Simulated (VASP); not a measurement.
BiSb, 8 atoms in the cell. It takes space group C2 (No. 5, monoclinic). The conventional cell has a = 9.190 Å, b = 8.868 Å, c = 6.386 Å, α = 90.00°, β = 92.81°, γ = 90.00°. Sb (site symmetry 1) has 1 Sb at 2.93 Å and 2 Bi at 3.01 Å as nearest neighbours. Sb (site symmetry 1) is surrounded by 2 Sb at 2.93 to 2.94 Å and 1 Bi at 3.01 Å. Bi (site symmetry 1) has 2 Sb at 3.01 to 3.40 Å and 4 Bi at 3.06 to 3.36 Å as nearest neighbours. Around Bi (site symmetry 1) lie 4 Sb at 3.01 to 3.40 Å and 2 Bi at 3.06 to 3.36 Å. The cell was built by a generator and needn't be a form met in nature.

- Program: VASP 6.6.1
- Task: relaxation of cell and atoms
- Functional: PBE
- Dispersion: D3(BJ)
- Potentials or basis: VASP PAW PBE potentials, release 64 (Sb, Bi_d)
- Cutoff: 600 eV
- k mesh: 4 × 4 × 4
- Occupations: gaussian, width 0.03 eV
- Spin: no spin polarisation
- Further INCAR settings: ALGO = Normal; EDIFF = 1e-07; IBRION = 2; EDIFFG = -0.005; NSW = 90; ISIF = 3

Potentials or basis: VASP PAW PBE potentials, release 64 (Sb, Bi_d).

Command:

```console
$ cat potpaw_PBE.64/Sb/POTCAR potpaw_PBE.64/Bi_d/POTCAR > POTCAR
$ mpirun -np 4 vasp_std > vasp.out
```

Hardware: 4 MPI ranks on Intel(R) Xeon(R) 6975P-C (Granite Rapids) (shared host).

**Question.** How long does it take, and how much memory?

**Answer.** Wall time 4 min on 4 MPI ranks on Intel(R) Xeon(R) 6975P-C (Granite Rapids), with other jobs on the host, peak memory 0.62 GiB a rank. Counts: scf iterations 52, k points 24, ion steps 7.
